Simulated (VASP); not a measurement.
OSZICAR of a VASP run on ZrSe₂ (1T layered):

**OSZICAR**
```
       N       E                     dE             d eps       ncg     rms          rms(c)
DAV:   1     0.180137764587E+03    0.18014E+03   -0.11696E+04  1120   0.136E+03
DAV:   2    -0.567505926922E+01   -0.18581E+03   -0.18409E+03  1512   0.301E+02
DAV:   3    -0.153153612741E+02   -0.96403E+01   -0.96277E+01  2000   0.648E+01
DAV:   4    -0.154755345196E+02   -0.16017E+00   -0.16015E+00  1440   0.768E+00
DAV:   5    -0.154789643891E+02   -0.34299E-02   -0.34297E-02  1808   0.866E-01    0.129E+01
DAV:   6    -0.137357494049E+02    0.17432E+01   -0.91291E+00  1328   0.150E+01    0.515E+00
DAV:   7    -0.136907642689E+02    0.44985E-01   -0.52691E-01  1456   0.436E+00    0.261E+00
DAV:   8    -0.136914867931E+02   -0.72252E-03   -0.10142E-01  1552   0.201E+00    0.517E-01
DAV:   9    -0.136932424627E+02   -0.17557E-02   -0.93341E-03  1384   0.765E-01    0.217E-01
DAV:  10    -0.136935695532E+02   -0.32709E-03   -0.92039E-04  1728   0.269E-01    0.764E-02
DAV:  11    -0.136935554751E+02    0.14078E-04   -0.34401E-05  1400   0.434E-02    0.232E-02
DAV:  12    -0.136935618694E+02   -0.63943E-05   -0.16445E-05  1552   0.326E-02    0.742E-03
DAV:  13    -0.136935620119E+02   -0.14255E-06   -0.10099E-06  1488   0.809E-03    0.243E-03
DAV:  14    -0.136935620648E+02   -0.52901E-07   -0.66273E-08  1152   0.189E-03
   1 F= -.13693562E+02 E0= -.13693562E+02  d E =0.000000E+00
```

Which electronic solver shows in the log?

It is blocked Davidson (ALGO = Normal, or the opening steps of other solvers). The INCAR had ALGO = Normal.

Can the final energy be trusted as converged?

The calculation finished and met its thresholds. It stopped with EDIFF = 1E-7, NELM = 100 (optB88-vdW, plane waves, VASP's PBE PAW potentials (set 64)).

The compound is ZrSe2 in the 1T layered structure. It was relaxed first.
